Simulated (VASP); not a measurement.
# HfTeSe in VASP: notebook

The runs below take HfTeSe through single point, with PBE+D3(BJ).

All numbers are computed with VASP 6.6.1; they aren't measurements. Logs are shortened: lines on timing, memory, paths and dates and some standing lists are left out, and cuts for length are marked.

**1. The cell of the first run**

The cell holds a slab with vacuum, 6 atoms: a = 3.823 Å, b = 3.823 Å, c = 24.227 Å, α = 90.00°, β = 90.00°, γ = 120.00°.

The cell was built by a generator and needn't be a form met in nature.

**2. Single point, PBE+D3(BJ) (upper layer slid by (2/6, 1/6) of the cell)**

Input file INCAR:

```
SYSTEM = HfTeSe
PREC = Accurate
ENCUT = 520
EDIFF = 1E-7
ISMEAR = 0
SIGMA = 0.1
LREAL = .False.
LASPH = .True.
NELM = 80
ALGO = Fast
ISIF = 2
LWAVE = .False.
LCHARG = .False.
LDIPOL = .True.
IDIPOL = 3
DIPOL = 0.5 0.5 0.404
GGA = PE
IVDW = 12
NBANDS = 31
```

Input file KPOINTS:

```
regular mesh
0
Gamma
  9 9 1
  0 0 0
```

Input file POSCAR:

```
HfTeSe
1.0
    3.8233943580      0.0000000000      0.0000000000
   -1.9116971790      3.3111566427      0.0000000000
    0.0000000000      0.0000000000     24.2266992127
Hf Se Te
2 2 2
Direct
    0.0000000000      0.0000000000      0.2629295908
    0.0000000000      0.5000000000      0.5553074151
    0.3333333333      0.6666666667      0.3245737084
    0.3333333333      1.1666666667      0.6169515327
    0.6666666667      0.3333333333      0.1857454852
    0.6666666667      0.8333333333      0.4781233095
```

Potentials or basis: VASP PAW PBE potentials, release 64 (Hf_pv, Se, Te).

Started as:

```sh
> cat potpaw_PBE.64/Hf_pv/POTCAR potpaw_PBE.64/Se/POTCAR potpaw_PBE.64/Te/POTCAR > POTCAR
> mpirun -np 1 vasp_std > vasp.out
```

OUTCAR:

```text
SYSTEM = HfTeSe
   PREC = Accurate
   ENCUT = 520
   EDIFF = 1E-7
   ISMEAR = 0
   LREAL = .False.
   LASPH = .True.
   NELM = 80
   ISIF = 2
   GGA = PE
   IVDW = 12
 IVDW          = 12

 ion  position               nearest neighbor table
   1  0.000  0.000  0.263-   3 2.67   3 2.67   3 2.67   5 2.89   5 2.89   5 2.89
   2  0.000  0.500  0.555-   4 2.67   4 2.67   4 2.67   6 2.89   6 2.89   6 2.89
   3  0.333  0.667  0.325-   1 2.67   1 2.67   1 2.67
   4  0.333  0.167  0.617-   2 2.67   2 2.67   2 2.67
   5  0.667  0.333  0.186-   1 2.89   1 2.89   1 2.89
   6  0.667  0.833  0.478-   2 2.89   2 2.89   2 2.89

  LATTYP: Found a hexagonal cell.
 ALAT       =     3.8233943580
 C/A-ratio  =     6.3364374543

  Lattice vectors:

 A1 = (   3.8233943580,   0.0000000000,   0.0000000000)
 A2 = (  -1.9116971790,   3.3111566427,   0.0000000000)
 A3 = (   0.0000000000,   0.0000000000,  24.2266992127)

Analysis of symmetry for initial positions (statically):
=====================================================================
 Subroutine PRICEL returns:
 Original cell was already a primitive cell.

 Routine SETGRP: Setting up the symmetry group for a
 hexagonal supercell.

 Subroutine GETGRP returns: Found  2 space group operations
 (whereof  2 operations were pure point group operations)
 out of a pool of 24 trial point group operations.

The static configuration has the point symmetry C_1h.

Analysis of symmetry for dynamics (positions and initial velocities):
=====================================================================
 Subroutine PRICEL returns:
 Original cell was already a primitive cell.

 Routine SETGRP: Setting up the symmetry group for a
 hexagonal supercell.

 Subroutine GETGRP returns: Found  2 space group operations
 (whereof  2 operations were pure point group operations)
 out of a pool of 24 trial point group operations.

The dynamic configuration has the point symmetry C_1h.

 Subroutine INISYM returns: Found  2 space group operations
 (whereof  2 operations are pure point group operations),
 and found     1 'primitive' translations

----------------------------------------------------------------------------------------

                                     Primitive cell

  volume of cell :     306.7066

  direct lattice vectors                    reciprocal lattice vectors
     3.823394358  0.000000000  0.000000000     0.261547700  0.151004635  0.000000000
    -1.911697179  3.311156643  0.000000000     0.000000000  0.302009270  0.000000000
     0.000000000  0.000000000 24.226699213     0.000000000  0.000000000  0.041276774

  length of vectors
     3.823394358  3.823394358 24.226699213     0.302009270  0.302009270  0.041276774

  position of ions in fractional coordinates (direct lattice)
     0.000000000  0.000000000  0.262929591
     0.000000000  0.500000000  0.555307415
     0.333333333  0.666666667  0.324573708
     0.333333333  0.166666667  0.616951533
     0.666666667  0.333333333  0.185745485
     0.666666667  0.833333333  0.478123309

  ion indices of the primitive-cell ions
   primitive index   ion index
                 1           1
                 2           2
                 3           3
                 4           4
                 5           5
                 6           6

----------------------------------------------------------------------------------------

 KPOINTS: regular mesh

Automatic generation of k-mesh.
 Grid dimensions read from file:
 generate k-points for:    9    9    1

 Generating k-lattice:

  Cartesian coordinates                     Fractional coordinates (reciprocal lattice)
     0.029060856  0.016778293  0.000000000     0.111111111  0.000000000  0.000000000
     0.000000000  0.033556586  0.000000000     0.000000000  0.111111111  0.000000000
     0.000000000  0.000000000  0.041276774     0.000000000  0.000000000  1.000000000

  Length of vectors
     0.033556586  0.033556586  0.041276774

  Shift w.r.t. Gamma in fractional coordinates (k-lattice)
     0.000000000  0.000000000  0.000000000

 Subroutine IBZKPT returns following result:
 ===========================================

 Found     25 irreducible k-points:

 Following reciprocal coordinates:
            Coordinates               Weight
  0.000000  0.000000  0.000000      1.000000
  0.111111  0.000000  0.000000      2.000000
  0.000000  0.111111  0.000000      4.000000
  0.222222  0.000000  0.000000      2.000000
  0.000000  0.222222  0.000000      4.000000
  0.333333  0.000000  0.000000      2.000000
[... 16 lines left out ...]
 -0.222222 -0.444444  0.000000      4.000000
  0.444444  0.333333  0.000000      4.000000
   k-points           NKPTS =     25   k-points in BZ     NKDIM =     25   number of bands    NBANDS=     31
   number of dos      NEDOS =    301   number of ions     NIONS =      6
   total plane-waves  NPLWV = 141120
   dimension x,y,z NGX =    28 NGY =   28 NGZ =  180
   dimension x,y,z NGXF=    56 NGYF=   56 NGZF=  360
   ions per type =               2   2   2
   NGX,Y,Z   is equivalent  to a cutoff of  12.17, 12.17, 12.35 a.u.
   NGXF,Y,Z  is equivalent  to a cutoff of  24.35, 24.35, 24.70 a.u.
 SYSTEM =  HfTeSe
   PREC   = accura    normal or accurate (medium, high low for compatibility)
   ISTART =      0    job   : 0-new  1-cont  2-samecut
   ICHARG =      2    charge: 1-file 2-atom 10-const
   ISPIN  =      1    spin polarized calculation?
   LNONCOLLINEAR =      F non collinear calculations
   LSORBIT =      F    spin-orbit coupling
   LASPH  =      T    aspherical Exc in radial PAW
   ENCUT  =  520.0 eV  38.22 Ry    6.18 a.u.   7.11  7.11 45.05*2*pi/ulx,y,z
   NELM   =     80;   NELMIN=  2; NELMDL= -5     # of ELM steps
   EDIFF  = 0.1E-06   stopping-criterion for ELM
   LREAL  =      F    real-space projection
   EDIFFG = 0.1E-05   stopping-criterion for IOM
   NSW    =      0    number of steps for IOM
   IBRION =     -1    ionic relax: 0-MD 1-quasi-New 2-CG
   NFREE  =      0    steps in history (QN), initial steepest desc. (CG)
   ISIF   =      2    stress and relaxation
   ISYM   =      2    0-nonsym 1-usesym 2-fastsym
   POTIM  = 0.5000    time-step for ionic-motion
   TEBEG  =    0.0;   TEEND  =   0.0 temperature during run
   PSTRESS=    0.0 pullay stress
   NELECT =      44.0000    total number of electrons
   NUPDOWN=      -1.0000    fix difference up-down
   EMIN   =  10.00;   EMAX   =-10.00  energy-range for DOS
   EFERMI =   0.00;   METHOD = LEGACY
   ISMEAR =     0;   SIGMA  =   0.10  broadening in eV -4-tet -1-fermi 0-gaus
   EFERMI_NEDOS =   21; number of points for ismear=-14 and -15
   IALGO  =     68    algorithm
   IMIX   =      4    mixing-type and parameters
     AMIX     =   0.40;   BMIX     =  1.00
     AMIX_MAG =   1.60;   BMIX_MAG =  1.00
  volume/ion in A,a.u.               =      51.12       344.96
  Fermi-wavevector in a.u.,A,eV,Ry     =   0.857008  1.619510  9.992964  0.734462
  Thomas-Fermi vector in A             =   1.973996
   LORBIT       =      0    0 simple, 1 ext, 2 COOP (PROOUT), +10 PAW based schemes
   GGA     = PE    functional components
   LHFCALC =     F    Hartree Fock is set to
   AEXX    =    0.0000 exact exchange contribution
   IVDW    =    12    specifies the selected vdW correction
   LEPSILON=     F    determine dielectric tensor
   LRPA    =     F    only Hartree local field effects (RPA)
 non-spin polarized calculation
 RMM-DIIS sequential band-by-band and
 Gauss-broadening in eV      SIGMA  =   0.10
  energy-cutoff  :      520.00
  volume of cell :      306.71
 maximum number of plane-waves:      8295
   NGX = 15   NGY = 15   NGZ = 91

 dipolmoment           0.000000      0.000000     -0.347851 electrons x Angstroem

 number of electron      43.9999999 magnetization

 dipolmoment           0.000000      0.000000      0.002989 electrons x Angstroem

 Free energy of the ion-electron system (eV)
  ---------------------------------------------------
  ext. energy  EPLUGINS =         0.00000000
  ---------------------------------------------------
  free energy    TOTEN  =       -39.60365674 eV

  energy without entropy =      -39.59698201  energy(sigma->0) =      -39.60031938

 E-fermi :   0.3380     XC(G=0):  -5.6588

 val. band max:        0.3011348103   @ k =   0.4444   0.0000   0.0000
 cond. band min:       0.3537505904   @ k =   0.0000   0.4444   0.0000
 fundamental gap:      0.0526157801
 Fermi energy:         0.3380339569

 k-point     1 :       0.0000    0.0000    0.0000
  band No.  band energies     occupation
      1     -31.3098      2.00000
      2     -31.2950      2.00000
      3     -31.2871      2.00000
      4     -31.2860      2.00000
      5     -31.2766      2.00000
      6     -31.2741      2.00000
[... 23 lines left out ...]
     30       4.1866      0.00000
     31       4.8121      0.00000

 k-point     2 :       0.1111    0.0000    0.0000
  band No.  band energies     occupation
      1     -31.3075      2.00000
      2     -31.2991      2.00000
      3     -31.2930      2.00000
      4     -31.2888      2.00000
      5     -31.2884      2.00000
      6     -31.2769      2.00000
[... 23 lines left out ...]
     30       3.9162      0.00000
     31       4.4819      0.00000

 k-point     3 :       0.0000    0.1111    0.0000
  band No.  band energies     occupation
      1     -31.3076      2.00000
      2     -31.2983      2.00000
      3     -31.2930      2.00000
      4     -31.2896      2.00000
      5     -31.2867      2.00000
      6     -31.2786      2.00000
[... 703 lines left out ...]
     30       4.0493      0.00000
     31       4.8311      0.00000

 k-point    24 :       0.4444    0.3333    0.0000
  band No.  band energies     occupation
      1     -31.3750      2.00000
      2     -31.3639      2.00000
      3     -31.3356      2.00000
      4     -31.3245      2.00000
      5     -31.2858      2.00000
      6     -31.2711      2.00000
[... 23 lines left out ...]
     30       4.0110      0.00000
     31       4.7737      0.00000

 [... further k-points ...]

------------------------ aborting loop because EDIFF is reached ----------------------------------------

 vacuum level on the upper side and lower side of the slab       (xc-potential included)        -0.226        -0.270

 Edisp (eV)   -1.93059

 E8    (eV) :    -0.9326

  FORCE on cell =-STRESS in cart. coord.  units (eV):
  Direction    XX          YY          ZZ          XY          YZ          ZX
  --------------------------------------------------------------------------------------
  -------------------------------------------------------------------------------------
  Total      -0.58644    -0.60505    -0.65194     0.01612     0.06752     0.11696
  in kB      -3.06344    -3.16068    -3.40559     0.08421     0.35273     0.61095
  external pressure =       -3.21 kB  Pullay stress =        0.00 kB

 VOLUME and BASIS-vectors are now :
 -----------------------------------------------------------------------------
  energy-cutoff  :      520.00
  volume of cell :      306.71
      direct lattice vectors                 reciprocal lattice vectors
     3.823394358  0.000000000  0.000000000     0.261547700  0.151004635  0.000000000
    -1.911697179  3.311156643  0.000000000     0.000000000  0.302009270  0.000000000
     0.000000000  0.000000000 24.226699213     0.000000000  0.000000000  0.041276774

 POSITION                                       TOTAL-FORCE (eV/Angst)
 -----------------------------------------------------------------------------------
      0.00000      0.00000      6.36992         0.001390      0.000802      0.058388
     -0.95585      1.65558     13.45327        -0.003732     -0.002154     -0.013061
     -0.00000      2.20744      7.86335        -0.017981     -0.010382      0.006527
      0.95585      0.55186     14.94670         0.009022      0.005209     -0.037032
      1.91170      1.10372      4.50000        -0.004835     -0.002791      0.019652
      0.95585      2.75930     11.58335         0.016136      0.009316     -0.034473
 -----------------------------------------------------------------------------------
    total drift:                                0.000021      0.000012      0.000503

  FREE ENERGIE OF THE ION-ELECTRON SYSTEM (eV)
  ---------------------------------------------------
  free  energy   TOTEN  =       -41.5342495919 eV

  energy  without entropy=      -41.5275748675  energy(sigma->0) =      -41.53091223

 vacuum level on the upper side and lower side of the slab         4.993         4.938
```

It took 4.1 min on 1 thread of Intel Xeon 6975P-C (Granite Rapids), shared host; peak memory 0.54 GiB.

What came out:

| Item | Value |
| --- | --- |
| Free energy | -41.5342 eV |
| Largest force | 0.058 eV/Å |
| Band gap on the k mesh | none (metal or under the smearing width) |
| Dispersion energy per atom | -0.322 eV |

Forces on the atoms (eV/Å):
```
Hf   0.001  0.001  0.058
Hf  -0.004 -0.002 -0.013
Se  -0.018 -0.010  0.007
Se   0.009  0.005 -0.037
Te  -0.005 -0.003  0.020
Te   0.016  0.009 -0.034
```

The run has no spin-orbit coupling, so splittings on Hf, Te are missing.

**3. Single point, PBE+D3(BJ) (upper layer slid by (1/6, 2/6) of the cell)**

Input file INCAR:

```
SYSTEM = HfTeSe
PREC = Accurate
ENCUT = 520
EDIFF = 1E-6
ISMEAR = 0
SIGMA = 0.1
LREAL = .FALSE.
LASPH = .TRUE.
NELM = 100
ALGO = Fast
ISIF = 2
LWAVE = .FALSE.
LCHARG = .FALSE.
LDIPOL = .TRUE.
IDIPOL = 3
DIPOL = 0.5 0.5 0.404
GGA = PE
IVDW = 12
NBANDS = 31
```

Input file KPOINTS:

```
Automatic mesh
0
G
  9 9 1
  0 0 0
```

Input file POSCAR:

```
HfTeSe
1.0
    3.8233943580      0.0000000000      0.0000000000
   -1.9116971790      3.3111566427      0.0000000000
    0.0000000000      0.0000000000     24.2266992127
Hf Se Te
2 2 2
Direct
    0.0000000000      0.0000000000      0.2629295908
   -0.1666666667      0.6666666667      0.5553074151
    0.3333333333      0.6666666667      0.3245737084
    0.1666666667      1.3333333333      0.6169515327
    0.6666666667      0.3333333333      0.1857454852
    0.5000000000      1.0000000000      0.4781233095
```

Potentials or basis: VASP PAW PBE potentials, release 64 (Hf_pv, Se, Te).

Started as:

```sh
> cat potpaw_PBE.64/Hf_pv/POTCAR potpaw_PBE.64/Se/POTCAR potpaw_PBE.64/Te/POTCAR > POTCAR
> mpirun -np 1 vasp_std > vasp.out
```

It took 4.2 min on 1 thread of Intel Xeon 6975P-C (Granite Rapids), shared host; peak memory 0.53 GiB.

Results (log left out):

* Free energy: -41.5372 eV
* Largest force: 0.062 eV/Å
* Band gap on the k mesh: none (metal or under the smearing width)
* Dispersion energy per atom: -0.322 eV

Forces in eV/Å, atoms in the order of the input:
```
Hf   0.000 -0.002  0.062
Hf   0.000  0.003 -0.017
Se   0.000 -0.026  0.013
Se   0.000  0.007 -0.036
Te   0.000 -0.003  0.019
Te   0.000  0.020 -0.040
```

Levels at points of the mesh, in eV from the Fermi level:
```
           k point  band 19  band 20  band 21  band 22  band 23  band 24  band 25  band 26
(0.00, 0.00, 0.00)     0.22     0.23     0.24     0.25     0.95     0.95     0.95     0.95
```

Spin-orbit coupling is left out, which matters for the levels of Hf, Te.
